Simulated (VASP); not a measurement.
Method: PBE GGA, VASP's PBE PAW potentials (set 64) (plane waves; VASP).

VASP ran on this input.

**KPOINTS**
```
Automatic
0
Gamma
14 14 2
0 0 0
```

### INCAR
```
SYSTEM = Au, (111) planes slid
PREC = Normal
ENCUT = 400
EDIFF = 1E-5
NELM = 100
ALGO = Normal
LREAL = Auto
LASPH = .TRUE.
ISMEAR = 1
SIGMA = 0.1
GGA = PE
LMAXMIX = 6
LWAVE = .TRUE.
LCHARG = .FALSE.
NELMIN = 4
SYMPREC = 1E-4
IBRION = 2
ISIF = 2
NSW = 40
EDIFFG = -0.03
```

File POSCAR:
```
Au, (111) planes slid
1
    2.8849960000     0.0000000000     0.0000000000
   -1.4424980000     2.4984800000     0.0000000000
    1.4424980000     0.8328270000    21.2003020000
Au
9
Direct
 -0.0000670000  -0.0000330000   0.0001000000
  0.5925260000   0.2962630000   0.1112110000
  0.1851190000   0.5925590000   0.2223220000
 -0.2222890000  -0.1111440000   0.3334330000
  0.3703040000   0.1851520000   0.4445440000
 -0.0371040000   0.4814480000   0.5556560000
 -0.4445110000  -0.2222560000   0.6667670000
  0.1480810000   0.0740410000   0.7778780000
 -0.2593260000   0.3703370000   0.8889890000
```

POTCAR, in this order: Au (PBE.64 set). Program: vasp_std.

Output

File OSZICAR:
```
       N       E                     dE             d eps       ncg     rms          rms(c)
DAV:   1     0.596563071438E+03    0.59656E+03   -0.43603E+04 12660   0.131E+03
DAV:   2    -0.123710063084E+02   -0.60893E+03   -0.57818E+03 13559   0.322E+02
DAV:   3    -0.308949123495E+02   -0.18524E+02   -0.18152E+02 13725   0.544E+01
DAV:   4    -0.311119273601E+02   -0.21702E+00   -0.21612E+00 13612   0.569E+00
DAV:   5    -0.311150583734E+02   -0.31310E-02   -0.31283E-02 13600   0.658E-01    0.286E+01
DAV:   6    -0.289293728497E+02    0.21857E+01   -0.56733E+00 13456   0.123E+01    0.182E+01
DAV:   7    -0.296730599840E+02   -0.74369E+00   -0.72173E+00 13390   0.235E+01    0.742E+00
DAV:   8    -0.296749432454E+02   -0.18833E-02   -0.13207E+01 14349   0.350E+01    0.600E+00
DAV:   9    -0.287195546187E+02    0.95539E+00   -0.34358E+00 16478   0.176E+01    0.960E-01
DAV:  10    -0.287231662990E+02   -0.36117E-02   -0.18259E-01 13470   0.212E+00    0.525E-01
DAV:  11    -0.287232425442E+02   -0.76245E-04   -0.34775E-03 13513   0.372E-01    0.359E-01
DAV:  12    -0.287228256024E+02    0.41694E-03   -0.47935E-04 13641   0.121E-01    0.272E-01
DAV:  13    -0.287223872772E+02    0.43833E-03   -0.12221E-03 13729   0.240E-01    0.762E-02
DAV:  14    -0.287223431508E+02    0.44126E-04   -0.43270E-04 13655   0.103E-01    0.339E-02
DAV:  15    -0.287223393026E+02    0.38481E-05   -0.91184E-06  7565   0.171E-02
   1 F= -.28722339E+02 E0= -.28723070E+02  d E =-.287223E+02
       N       E                     dE             d eps       ncg     rms          rms(c)
DAV:   1    -0.287226506434E+02   -0.30749E-03   -0.17300E-01 12568   0.143E+00    0.659E-02
DAV:   2    -0.287227992623E+02   -0.14862E-03   -0.14970E-03 13319   0.190E-01    0.364E-02
DAV:   3    -0.287227868151E+02    0.12447E-04   -0.61935E-05 13382   0.330E-02    0.232E-02
DAV:   4    -0.287227911063E+02   -0.42912E-05   -0.57014E-05  8354   0.608E-02
   2 F= -.28722791E+02 E0= -.28723522E+02  d E =-.451804E-03
       N       E                     dE             d eps       ncg     rms          rms(c)
DAV:   1    -0.287226803114E+02    0.10650E-03   -0.48681E-01 12508   0.240E+00    0.120E-01
DAV:   2    -0.287231206246E+02   -0.44031E-03   -0.44518E-03 13315   0.333E-01    0.633E-02
DAV:   3    -0.287231921502E+02   -0.71526E-04   -0.13066E-03 13489   0.289E-01    0.880E-02
DAV:   4    -0.287230759755E+02    0.11617E-03   -0.87610E-04 13675   0.249E-01    0.318E-02
DAV:   5    -0.287230795513E+02   -0.35758E-05   -0.90174E-05 13084   0.510E-02
   3 F= -.28723080E+02 E0= -.28723818E+02  d E =-.740249E-03
```

OUTCAR:
```
------------------------ aborting loop because EDIFF is reached ----------------------------------------
  FORCE on cell =-STRESS in cart. coord.  units (eV):
  Direction    XX          YY          ZZ          XY          YZ          ZX
  --------------------------------------------------------------------------------------
  Total        8.8521099      8.8521112      8.4489029      0.0000000      0.0000001     -0.0000000
  in kB       92.8098862     92.8098991     88.5824654      0.0000000      0.0000014     -0.0000000
  external PRESSURE =      91.4007502 kB  Pullay stress =       0.0000000 kB
  volume of cell :      152.81
      direct lattice vectors                 reciprocal lattice vectors
     2.884996000  0.000000000  0.000000000     0.346620931  0.200121674 -0.031446096
    -1.442498000  2.498480000  0.000000000     0.000000000  0.400243348 -0.015723053
     1.442498000  0.832827000 21.200302000     0.000000000  0.000000000  0.047169139
 POSITION                                       TOTAL-FORCE (eV/Angst)
 -----------------------------------------------------------------------------------
      1.44250      2.49848      0.00944        -0.000000     -0.000000     -0.012685
      1.44250      0.83283      2.36372        -0.000000      0.000000      0.019686
      0.00000      1.66565      4.71174        -0.000000      0.000000      0.020379
      1.44250      2.49848      7.06683        -0.000000     -0.000000     -0.002664
      1.44250      0.83283      9.42447         0.000000     -0.000000      0.000000
      2.88500      1.66565     11.78213         0.000000      0.000000      0.002664
      1.44250      2.49848     14.13722        -0.000000     -0.000000     -0.020379
      1.44250      0.83283     16.48523         0.000000     -0.000000     -0.019686
      2.88500      1.66565     18.83952         0.000000      0.000000      0.012685
 -----------------------------------------------------------------------------------
    total drift:                                0.000481     -0.000293      0.003054
  FREE ENERGIE OF THE ION-ELECTRON SYSTEM (eV)
  ---------------------------------------------------
  free  energy   TOTEN  =       -28.7230795513 eV

  energy  without entropy=      -28.7252962004  energy(sigma->0) =      -28.72381843

 reached required accuracy - stopping structural energy minimisation
```
(Selected blocks of OUTCAR.)

### CONTCAR
```
Au, (111) planes slid
   1.00000000000000
     2.8849960000000001    0.0000000000000000    0.0000000000000000
    -1.4424980000000001    2.4984799999999998    0.0000000000000000
     1.4424980000000001    0.8328270000000000   21.2003020000000006
  Au
     9
Direct
     0.9997029673758611    0.9998519836879294    0.0004450489362096
     0.5923367780883833    0.2961683890441952    0.1114948328674216
     0.1851679143664048    0.5925834571832037    0.2222486284503914
     0.7777755087781557    0.8888882543890766    0.3333362368327606
     0.3703039999999973    0.1851520000000022    0.4445440000000005
     0.9628314912218414    0.4814157456109207    0.5557527631672379
     0.5554400856335968    0.7777195428167961    0.6668403715496071
     0.1482702219116138    0.0741356109558092    0.7775941671325769
     0.7409040326241361    0.3704520163120680    0.8886439510637960
```

### OUTCAR
```
 val. band max:        9.4870311959   @ k =   0.4286  -0.0000   0.5000

 cond. band min:       9.4962735871   @ k =   0.2857   0.2143  -0.0000


 Fermi energy:         9.4959017942

 k-point     1 :       0.0000    0.0000    0.0000
  band No.  band energies     occupation
      1      -0.3609      2.00000
      2       0.0507      2.00000
      3       0.0797      2.00000
      4       1.1509      2.00000
      5       1.1560      2.00000
      6       2.0371      2.00000
      7       2.0405      2.00000
      8       2.1761      2.00000
      9       2.1992      2.00000
     10       4.6022      2.00000
     11       4.6038      2.00000
     12       4.6914      2.00000
     13       4.6999      2.00000
     14       4.7860      2.00000
     15       4.7860      2.00000
     16       4.8194      2.00000
     17       4.8430      2.00000
     18       4.8430      2.00000
     19       4.8434      2.00000
     20       4.8434      2.00000
     21       4.8948      2.00000
     22       4.8948      2.00000
     23       4.9088      2.00000
     24       4.9088      2.00000
     25       5.0176      2.00000
     26       5.0176      2.00000
     27       5.0499      2.00000
     28       5.0499      2.00000
     29       5.0749      2.00000
     30       5.0749      2.00000
     31       5.1820      2.00000
     32       5.1820      2.00000
     33       5.5595      2.00000
     34       5.5610      2.00000
     35       6.0981      2.00000
     36       6.0982      2.00000
     37       6.2998      2.00000
     38       6.2998      2.00000
     39       6.3140      2.00000
     40       6.3140      2.00000
     41       6.4614      2.00000
     42       6.4614      2.00000
     43       6.4978      2.00000
     44       6.4978      2.00000
     45       6.9802      2.00000
     46       6.9802      2.00000
     47       7.0458      2.00000
     48       7.0459      2.00000
     49       7.4094      2.00000
     50       7.4094      2.00000
     51       7.4835      2.00000
...
```

Unless said otherwise, spin-orbit coupling is left out, though it shifts the bands of the heavy elements here.

The cell is a supercell, built from Au (fcc).
